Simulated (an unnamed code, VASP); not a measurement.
# InSe (In2Se2 bilayer, AB): VASP beside the unnamed code, part 2 of 2

Aim: how closely do two programs agree when they are given the same cell, functional and k mesh? Of the first pair: The structure shown is the start of the unnamed-code relaxation below; VASP solves that cell, so the two are compared at the walk's first step.

VASP 6.6.1 and the unnamed code.

So far: The structure; the unnamed code: relaxation, PBE with D3(BJ).

### 3. VASP: single point, PBE with D3(BJ), start cell, pair 1

Level of this step: PBE with D3(BJ); plane waves and PAW (Se, In_d) (VASP).

The same cell, functional, mesh and smearing now go to VASP, with its own data sets.

Lines of VASP's logs that name or quote its potential files are left out.

File INCAR:

```
SYSTEM = InSe
PREC = Accurate
ENCUT = 400
EDIFF = 1E-06
NELM = 120
ISMEAR = -1
SIGMA = 0.05
LREAL = .FALSE.
ALGO = Normal
GGA = PE
IVDW = 12
NBANDS = 47
LORBIT = 11
LWAVE = .FALSE.
LCHARG = .FALSE.
ISIF = 2
LDIPOL = .TRUE.
IDIPOL = 3
DIPOL = 0.5 0.5 0.5
LVHAR = .TRUE.
LASPH = .TRUE.
GGA_COMPAT = .FALSE.
EFERMI = MIDGAP
NELMDL = -8
KPAR = 2
```

File POSCAR:

```
InSe
1.0
    4.1340000000      0.0000000000      0.0000000000
   -2.0670000000      3.5801490000      0.0000000000
    0.0000000000      0.0000000000     57.7858190000
Se In
4 4
Direct
    0.3333333333      0.6666666667      0.3841773014
    0.3333333333      0.6666666667      0.4731768014
    0.6666666667      0.3333333333      0.5268231813
    0.6666666667      0.3333333333      0.6158226986
    0.0000000000      0.0000000000      0.4041035570
    0.0000000000      0.0000000000      0.4532505631
    0.3333333333      0.6666666667      0.5467494369
    0.3333333333      0.6666666667      0.5958964430
```

File KPOINTS:

```
Automatic mesh
0
Gamma
12 12 1
0 0 0
```

The projector-augmented-wave data sets are Se and In_d (PBE family, release 64).

Run with:

```
> mpirun -np 2 vasp_std
```

Numbers of over 12 decimals in the logs are rounded to 6 here.

The program printed:

```text
[banner, memory and clock lines left out]
running    2 mpi-ranks, on    1 nodes
 distrk:  each k-point on    1 cores,    2 groups
 distr:  one band on    1 cores,    1 groups

 POSCAR found type information on POSCAR SeIn
 POSCAR found :  2 types and       8 ions
 LDA part: xc-table for (Slater+PW92), standard interpolation
|                                                                             |
|           W    W    AA    RRRRR   N    N  II  N    N   GGGG   !!!           |
|           W    W   A  A   R    R  NN   N  II  NN   N  G    G  !!!           |
|           W    W  A    A  R    R  N N  N  II  N N  N  G       !!!           |
|           W WW W  AAAAAA  RRRRR   N  N N  II  N  N N  G  GGG   !            |
|           WW  WW  A    A  R   R   N   NN  II  N   NN  G    G                |
|           W    W  A    A  R    R  N    N  II  N    N   GGGG   !!!           |
|                                                                             |
|     One of the lattice vectors is very long (>50 A), but AMIN is rather     |
|     large. This can spoil convergence since charge sloshing might occur     |
|     along the long lattice vector. If problems with convergence are         |
|     observed, try to decrease AMIN to a smaller value (e.g. 0.01).          |
|     Note: This warning only applies if the self-consistency cycle is        |
|     used.                                                                   |
|                                                                             |

 POSCAR, INCAR and KPOINTS ok, starting setup
 FFT: planning ... GRIDC
 FFT: planning ... GRID_SOFT
 FFT: planning ... GRID
 WAVECAR not read
 entering main loop
       N       E                     dE             d eps       ncg     rms          rms(c)
DAV:   1     0.573694406793E+03    0.57369E+03   -0.26770E+04  2290   0.104E+03
DAV:   2     0.412374081516E+02   -0.53246E+03   -0.52277E+03  2151   0.294E+02
DAV:   3    -0.263029726508E+02   -0.67540E+02   -0.66951E+02  2261   0.133E+02
DAV:   4    -0.291607165035E+02   -0.28577E+01   -0.28492E+01  2107   0.315E+01
DAV:   5    -0.292477860486E+02   -0.87070E-01   -0.87053E-01  2445   0.524E+00
DAV:   6    -0.292510215811E+02   -0.32355E-02   -0.32355E-02  2858   0.947E-01
DAV:   7    -0.292510838655E+02   -0.62284E-04   -0.62284E-04  2845   0.122E-01
DAV:   8    -0.292510859049E+02   -0.20393E-05   -0.20392E-05  2474   0.203E-02    0.895E+00
DAV:   9    -0.283226994794E+02    0.92839E+00   -0.16995E+00  2277   0.167E+01    0.556E+00
DAV:  10    -0.283075525420E+02    0.15147E-01   -0.12183E+00  2603   0.627E+00    0.127E+00
DAV:  11    -0.282909484950E+02    0.16604E-01   -0.13370E-01  2636   0.394E+00    0.834E-01
DAV:  12    -0.282939355236E+02   -0.29870E-02   -0.24536E-02  2348   0.873E-01    0.277E-01
DAV:  13    -0.282942032434E+02   -0.26772E-03   -0.20979E-03  2454   0.557E-01    0.131E-01
DAV:  14    -0.282946198706E+02   -0.41663E-03   -0.92047E-04  2302   0.148E-01    0.395E-02
[...]
DAV:  21    -0.282948502477E+02   -0.33941E-04   -0.17503E-06  1542   0.557E-03    0.113E-03
DAV:  22    -0.282948608276E+02   -0.10580E-04   -0.37198E-07  1437   0.340E-03    0.668E-04
DAV:  23    -0.282948666134E+02   -0.57858E-05   -0.11199E-07  1356   0.373E-03    0.496E-04
DAV:  24    -0.282948705330E+02   -0.39197E-05   -0.75072E-08  1334   0.230E-03    0.395E-04
DAV:  25    -0.282948722258E+02   -0.16927E-05   -0.26501E-08  1292   0.168E-03    0.323E-04
DAV:  26    -0.282948736252E+02   -0.13994E-05   -0.12468E-08  1278   0.124E-03    0.235E-04
DAV:  27    -0.282948748783E+02   -0.12532E-05   -0.10197E-08  1285   0.812E-04    0.107E-04
DAV:  28    -0.282948757967E+02   -0.91836E-06   -0.11969E-08  1285   0.578E-04
   1 F= -.30284523E+02 E0= -.30284413E+02  d E =-.220813E-03
```

Parts of OUTCAR (step 3):

```text
ion  position               nearest neighbor table
   1  0.333  0.667  0.384-   5 2.65   5 2.65   5 2.65
   2  0.333  0.667  0.473-   6 2.65   6 2.65   6 2.65
   3  0.667  0.333  0.527-   7 2.65   7 2.65   7 2.65
   4  0.667  0.333  0.616-   8 2.65   8 2.65   8 2.65
   5  0.000  0.000  0.404-   1 2.65   1 2.65   1 2.65   6 2.84
   6  0.000  0.000  0.453-   2 2.65   2 2.65   2 2.65   5 2.84
   7  0.333  0.667  0.547-   3 2.65   3 2.65   3 2.65   8 2.84
   8  0.333  0.667  0.596-   4 2.65   4 2.65   4 2.65   7 2.84

  LATTYP: Found a hexagonal cell.
 ALAT       =     4.1340000000
 C/A-ratio  =    13.9781855346

 Subroutine GETGRP returns: Found  6 space group operations
 (whereof  6 operations were pure point group operations)

The static configuration has the point symmetry C_3v.

 Found     19 irreducible k-points:

   k-points           NKPTS =     19   k-points in BZ     NKDIM =     19   number of bands    NBANDS=     47

   dimension x,y,z NGX =    28 NGY =   28 NGZ =  378
   dimension x,y,z NGXF=    56 NGYF=   56 NGZF=  756

   ENCUT  =  400.0 eV  29.40 Ry    5.42 a.u.   6.74  6.74 94.23*2*pi/ulx,y,z

   NELECT =      76.0000    total number of electrons

 k-points in reciprocal lattice and weights: Automatic mesh
   0.00000000  0.00000000  0.00000000       0.007
   0.08333333 -0.00000000  0.00000000       0.042
   0.16666667 -0.00000000  0.00000000       0.042
   0.25000000 -0.00000000  0.00000000       0.042
   0.33333333 -0.00000000  0.00000000       0.042
   0.41666667 -0.00000000  0.00000000       0.042
   0.50000000 -0.00000000  0.00000000       0.021
   0.08333333  0.08333333  0.00000000       0.042
   0.16666667  0.08333333  0.00000000       0.083
[...]
0.33333333  0.25000000  0.00000000       0.083
   0.33333333  0.33333333  0.00000000       0.014

 dipolmoment           0.000000      0.000000      0.002237 electrons x Angstroem

 average (electrostatic) potential at core
       1 -60.8341       2 -60.8740       3 -60.8453       4 -60.8075       5-103.9211
       6-103.9287       7-103.9055       8-103.8963

 E-fermi :  -2.5392

 k-point     1 :       0.0000    0.0000    0.0000
  band No.  band energies     occupation
    ...
     34      -4.1391      2.00000
     35      -4.0840      2.00000
     36      -4.0840      2.00000
     37      -3.6401      2.00000
     38      -2.9425      1.99937
     39      -2.3578      0.05168
     40      -1.6894      0.00000
     41      -0.9725      0.00000
     42      -0.8837      0.00000
     43       1.3093      0.00000
    ...

 k-point     2 :       0.0833   -0.0000    0.0000
  band No.  band energies     occupation
    ...
     34      -4.2609      2.00000
     35      -4.2156      2.00000
     36      -4.1509      2.00000
     37      -3.4026      2.00000
     38      -2.8550      1.99639
     39      -1.9221      0.00001
     40      -1.4593      0.00000
     41      -0.6415      0.00000
     42      -0.5667      0.00000
     43       1.0113      0.00000
    ...

 k-point     3 :       0.1667   -0.0000    0.0000
  band No.  band energies     occupation
    ...
     34      -4.4667      2.00000
     35      -4.4112      2.00000
     36      -4.3273      2.00000
     37      -3.2715      2.00000
     38      -2.8996      1.99852
     39      -1.2543      0.00000
     40      -1.0363      0.00000
     41      -0.2400      0.00000
     42      -0.1962      0.00000
     43       0.7749      0.00000
    ...

 Edisp (eV)   -1.98965

  Total      -0.42438    -0.42438     0.89629     0.00000    -0.00000     0.00000
  in kB      -0.79501    -0.79501     1.67906     0.00000    -0.00000     0.00000
  external pressure =        0.03 kB  Pullay stress =        0.00 kB

  energy-cutoff  :      400.00
  volume of cell :      855.25
      direct lattice vectors                 reciprocal lattice vectors
     4.134000000  0.000000000  0.000000000     0.241896468  0.139658992  0.000000000
    -2.067000000  3.580149000  0.000000000     0.000000000  0.279317984  0.000000000
     0.000000000  0.000000000 57.785819000     0.000000000  0.000000000  0.017305284

 POSITION                                       TOTAL-FORCE (eV/Angst)
 -----------------------------------------------------------------------------------
     -0.00000      2.38677     22.20000         0.000000     -0.000000     -0.480746
     -0.00000      2.38677     27.34291         0.000000     -0.000000      0.499103
      2.06700      1.19338     30.44291        -0.000000      0.000000     -0.498973
      2.06700      1.19338     35.58582         0.000000     -0.000000      0.479540
      0.00000      0.00000     23.35146        -0.000000     -0.000000      0.642591
      0.00000      0.00000     26.19146         0.000000     -0.000000     -0.595255
     -0.00000      2.38677     31.59436        -0.000000     -0.000000      0.594466
     -0.00000      2.38677     34.43436         0.000000      0.000000     -0.640726
 -----------------------------------------------------------------------------------
    total drift:                                0.000001     -0.000001      0.000134

  FREE ENERGIE OF THE ION-ELECTRON SYSTEM (eV)
  ---------------------------------------------------
  free  energy   TOTEN  =       -30.2845233086 eV

  energy  without entropy=      -30.2843024953  energy(sigma->0) =      -30.28441290

 vacuum level on the upper side and lower side of the slab         2.572         2.545

 total charge
# of ion       s       p       d       tot
------------------------------------------
    1        1.466   2.347   0.020   3.834
    2        1.469   2.344   0.022   3.834
    3        1.469   2.344   0.021   3.835
    4        1.466   2.347   0.020   3.834
    5        0.862   0.645   9.883  11.390
    6        0.863   0.647   9.883  11.392
    7        0.863   0.645   9.883  11.391
    8        0.862   0.645   9.883  11.390
--------------------------------------------------
tot          9.320  11.965  39.615  60.900

[... 3 further parts left out ...]
```

### 4. Differences

Known differences besides the potentials themselves: the unnamed code cuts the interaction across the vacuum, VASP repeats the sheet with a dipole correction (LDIPOL); the data sets hold 116 valence electrons in the unnamed code (on its default PAW (the set named soft_2) files) and 76 in VASP; the cutoff is 420 eV in the unnamed code and 400 eV in VASP. Total energies have different zeros and are not compared.

Forces (eV/Å; atoms numbered as in POSCAR):

| atom | unnamed code x, y, z | VASP x, y, z |
| --- | --- | --- |
| Se1 | 0.000, 0.000, -0.465 | 0.000, 0.000, -0.481 |
| Se2 | 0.000, 0.000, 0.483 | 0.000, 0.000, 0.499 |
| Se3 | 0.000, 0.000, -0.483 | 0.000, 0.000, -0.499 |
| Se4 | 0.000, 0.000, 0.464 | 0.000, 0.000, 0.480 |
| In5 | 0.000, 0.000, 0.628 | 0.000, 0.000, 0.643 |
| In6 | 0.000, 0.000, -0.580 | 0.000, 0.000, -0.595 |
| In7 | 0.000, 0.000, 0.580 | 0.000, 0.000, 0.594 |
| In8 | 0.000, 0.000, -0.626 | 0.000, 0.000, -0.641 |

The forces differ by 8.9 meV/Å r.m.s., which is 2.8 % of the r.m.s. force of 0.322 eV/Å (both taken over all components). Where the cell holds vacuum, a pressure given here is an average over it and none of the material.

### 5. The unnamed code: relaxation, PBE with D3(BJ)

This run makes the geometry at which the two programs are then compared.

The structure compared here is the end of the unnamed-code relaxation.

This is the run of step 2 again, met here at its other cell.

### 6. VASP: single point, PBE with D3(BJ), relaxed cell, pair 2

The same cell, functional, mesh and smearing now go to VASP, with its own data sets.

INCAR is that of step 3.

File POSCAR:

```
InSe
1.0
    4.0311414640      0.0000000000      0.0000000000
   -2.0155707320      3.4910709141      0.0000000000
    0.0000000000      0.0000000000     57.7858189278
Se In
4 4
Direct
    0.3333333333      0.6666666667      0.3813877118
    0.3333333333      0.6666666667      0.4743896168
    0.6666666667      0.3333333333      0.5255894330
    0.6666666667      0.3333333333      0.6186186127
    0.0000000000      0.0000000000      0.4037523262
    0.0000000000      0.0000000000      0.4521170307
    0.3333333333      0.6666666667      0.5478899969
    0.3333333333      0.6666666667      0.5962552720
```

KPOINTS is that of step 3.

Run with:

```
> mpirun -np 2 vasp_std
```

The program printed:

```text
[banner, memory and clock lines left out]
running    2 mpi-ranks, on    1 nodes
[...]
LDA part: xc-table for (Slater+PW92), standard interpolation
 [... a notice as in an earlier step ...]

 POSCAR, INCAR and KPOINTS ok, starting setup
[...]
entering main loop
       N       E                     dE             d eps       ncg     rms          rms(c)
DAV:   1     0.577667954848E+03    0.57767E+03   -0.27129E+04  2266   0.106E+03
DAV:   2     0.415343692923E+02   -0.53613E+03   -0.52589E+03  2182   0.295E+02
DAV:   3    -0.268898743772E+02   -0.68424E+02   -0.67814E+02  2301   0.135E+02
DAV:   4    -0.292072203650E+02   -0.23173E+01   -0.23105E+01  2058   0.296E+01
[...]
DAV:  26    -0.283662558694E+02   -0.13666E-05   -0.13851E-08  1292   0.718E-04    0.319E-04
DAV:  27    -0.283662576850E+02   -0.18156E-05   -0.29667E-08  1352   0.103E-03    0.150E-04
DAV:  28    -0.283662580593E+02   -0.37431E-06   -0.49640E-09  1271   0.477E-04
   1 F= -.30441927E+02 E0= -.30441926E+02  d E =-.190191E-05
```

Parts of OUTCAR (step 6):

```text
 Edisp (eV)   -2.07567

  Total      -0.00633    -0.00633    -0.03676    -0.00000    -0.00000     0.00000
  in kB      -0.01246    -0.01246    -0.07243    -0.00000    -0.00000     0.00000
  external pressure =       -0.03 kB  Pullay stress =        0.00 kB

 POSITION                                       TOTAL-FORCE (eV/Angst)
 -----------------------------------------------------------------------------------
     -0.00000      2.32738     22.03880         0.000000     -0.000000     -0.013816
     -0.00000      2.32738     27.41299         0.000000     -0.000000      0.015145
      2.01557      1.16369     30.37162        -0.000000      0.000000     -0.015614
      2.01557      1.16369     35.74738        -0.000000      0.000000      0.013798
      0.00000      0.00000     23.33116        -0.000000      0.000000      0.014106
      0.00000      0.00000     26.12595         0.000000      0.000000     -0.014430
     -0.00000      2.32738     31.66027         0.000000     -0.000000      0.016528
     -0.00000      2.32738     34.45510         0.000000      0.000000     -0.015717
 -----------------------------------------------------------------------------------
    total drift:                                0.000000     -0.000000      0.000038

  FREE ENERGIE OF THE ION-ELECTRON SYSTEM (eV)
  ---------------------------------------------------
  free  energy   TOTEN  =       -30.4419267700 eV

  energy  without entropy=      -30.4419248681  energy(sigma->0) =      -30.44192582

[... 1 part as in an earlier step ...]

[... 2 further parts left out ...]
[key lines of the parts left out:]
E-fermi :  -2.3700
```

### 7. Comparison

What differs besides the data sets and the points named for the pairs above, as far as they apply: the data sets hold 116 valence electrons in the unnamed code (on its default PAW (the set named soft_2) files) and 76 in VASP. Total energies have different zeros and are not compared.

Both answers:

| quantity | unnamed code | VASP | difference |
| --- | --- | --- | --- |
| gap on the k mesh (eV) | 1.047 | 1.036 | +0.011 |

The largest component of a force difference here is 15 meV/Å. A gap on the mesh is an upper bound, since the band edges may lie between its points. Where the cell holds vacuum, a pressure given here is an average over it and none of the material.

### 8. Outcome

```json
{"r.m.s. force difference (single point, PBE with D3(BJ), start cell, pair 1)": "2.8 % of the r.m.s. force", "difference in gap on the k mesh (single point, PBE with D3(BJ), relaxed cell, pair 2)": "0.011 eV", "r.m.s. force difference (single point, PBE with D3(BJ), relaxed cell, pair 2)": "8.0 meV/Å"}
```

**Reading.** The r.m.s. force difference is 2.8 % of the r.m.s. force (single point, PBE with D3(BJ), start cell, pair 1), within the 3 % picked in this series as the mark of a large difference. The data sets hold unlike numbers of valence electrons (116 in the unnamed code and 76 in VASP), so part of the differences may come from the potentials. Such differences can come from data sets, numerical settings and the points named under the comparisons, not from the functional's error against experiment.

[Lines on the potential files, build, host, timing and source positions are cut from VASP's logs without a mark.]

[Logs are printed without paths, hosts, clocks, repeated set-up lines and the standing remarks that a program may print on its own settings, such as how far it seeks lower states.]

[Hosts, paths, dates, database ids (printed as entryN), source tags and the programs' standing remarks are cut or masked in the printed files.]

[VASP runs that did not converge can be left out without a line of their own.]
